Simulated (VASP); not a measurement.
These are PBE GGA, VASP's PBE PAW potentials (set 64) (plane waves; VASP) values and carry that method's errors.

VASP input:

POSCAR:
```
MnAs
1.0
  1.7695052356  -3.0648724241   0.0000000000
  1.7695052356   3.0648724241   0.0000000000
  0.0000000000   0.0000000000   5.3198287360
Mn As
2 2
Cartesian
  0.0000000000   0.0000000000   2.6599143680
  0.0000000000   0.0000000000   0.0000000000
  1.7695052356   1.0216261846   1.3299571840
  1.7695052356  -1.0216261846   3.9898715520
```

**KPOINTS**
```
Automatic mesh
0
Gamma
10 10 6
0 0 0
```

**INCAR**
```
# general
SYSTEM  = MnAs
PREC    = Accurate
ENCUT   = 480
LREAL   = .FALSE.
LASPH   = .TRUE.   # aspherical one-centre terms

# electronic loop
EDIFF   = 1E-7
NELM    = 100   # most electronic steps
ALGO    = Normal
LMAXMIX = 4   # l cut-off of mixed one-centre charges

# smearing
ISMEAR  = 1   # Methfessel-Paxton
SIGMA   = 0.1   # width (eV)

# functional
GGA     = PE

# spin
ISPIN   = 2
MAGMOM  = 2*2.9 2*-0.1

# ions
IBRION  = 2   # conjugate gradients
NSW     = 40   # most ionic steps
ISIF    = 3   # ions, shape and volume
EDIFFG  = -0.01
PSTRESS = 100

# output
LWAVE   = .FALSE.
LCHARG  = .FALSE.
LORBIT  = 10
```

POTCAR, in this order: Mn_pv As (PBE.64 set). Program: vasp_std.

Question: What does the run give for the energy per atom (σ→0), cell moment, volume per atom, band gap (on the k-mesh)?

Answer: 
```yaml
energy per atom (σ→0): -7.026 eV/atom
cell_moment: 4.80 μB
band gap (on the k-mesh): none (metal, semimetal or under 0.01 eV)
volume_per_atom: 14.40 Å³/atom
```

**OSZICAR**
```
...
DAV:   3    -0.281021689545E+02    0.12884E-02   -0.36999E-03  5804   0.726E-01    0.509E-02
DAV:   4    -0.281021552724E+02    0.13682E-04   -0.16396E-04  5703   0.644E-02    0.350E-02
DAV:   5    -0.281021447664E+02    0.10506E-04   -0.48640E-05  6367   0.638E-02    0.925E-03
DAV:   6    -0.281021448114E+02   -0.45095E-07   -0.14903E-06  5686   0.906E-03    0.526E-03
DAV:   7    -0.281021455773E+02   -0.76584E-06   -0.26082E-07  5196   0.393E-03    0.223E-03
DAV:   8    -0.281021458316E+02   -0.25436E-06   -0.30863E-08  2840   0.129E-03    0.518E-04
DAV:   9    -0.281021459036E+02   -0.71977E-07   -0.37002E-09  2821   0.620E-04
   3 F= -.24506147E+02 E0= -.24506596E+02  d E =-.599534E-04  mag=     4.7971
```

The compound is MnAs in the NiAs type structure. This run relaxes it in ferromagnetic order under an external pressure of 10 GPa. F and E0 in the last line of OSZICAR therefore include the pV term (enthalpy), while the energy per atom given above leaves it out. Symmetry was kept, so distortions that lower it aren't found.
